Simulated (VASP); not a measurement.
Crystal: EuMo.

```
Eu Mo
1.0
     3.53145    0.00000    0.00000
     0.00000    3.53145    0.00000
     0.00000    0.00000    3.53145
Eu Mo
1 1
Direct
  0.50000 0.50000 0.50000
  0.00000 0.00000 0.00000
```

The cell was built by a generator and needn't be a form met in nature.

```yaml
Program: VASP 6.6.1
Task: relaxation of cell and atoms
Functional: revPBE
Potentials_or_basis: VASP PAW PBE potentials, release 64 (Eu, Mo_sv)
Cutoff: 600 eV
k_mesh: 6 × 6 × 6
Occupations: fermi-dirac, width 0.05 eV
Spin: collinear spin, ferromagnetic start
Starting_moments: "[7.0, 1.0] μB"
```

At the start: pressure 2.1 GPa; volume 22.02 Å³/atom.

Task: Where does the relaxation end?

Result: Over 4 steps the energy falls by 29.4 meV/atom and the volume is 24.39 Å³/atom (+10.8 %); space group Pm-3m (No. 221, to 0.05 Å); moment 4.00 μB per cell.

The path:
| step | energy change (eV) | largest force (eV/Å) | pressure (GPa) | volume (Å³) |
| --- | --- | --- | --- | --- |
| 1 | 0.0000 | 0.0000 | 2.08 | 44.04 |
| 2 | -0.0340 | 0.0000 | 2.51 | 45.89 |
| 3 | -0.0391 | 0.0000 | -2.20 | 51.76 |
| 4 | -0.0588 | 0.0000 | 0.11 | 48.78 |

Final structure:
```xyz
2
Lattice="3.6539 0.0000 0.0000 0.0000 3.6539 0.0000 0.0000 0.0000 3.6539" Properties=species:S:1:pos:R:3 pbc="T T T"
Eu    1.8270    1.8270    1.8270
Mo    0.0000    0.0000    0.0000
```

Caveat: the PAW data sets were made with another functional, which shifts forces and pressure a little; without U or exact exchange the f levels are misplaced, which can close gaps and shift moments and volumes.

The revPBE cell relaxation behind this (2 atoms in its input) took 7 min (wall time) on one MPI rank of AMD EPYC 9R45 (Zen 5). Launch command: `mpirun -np 1 vasp_std > vasp.out`. The host was shared with other jobs, which can slow a run.
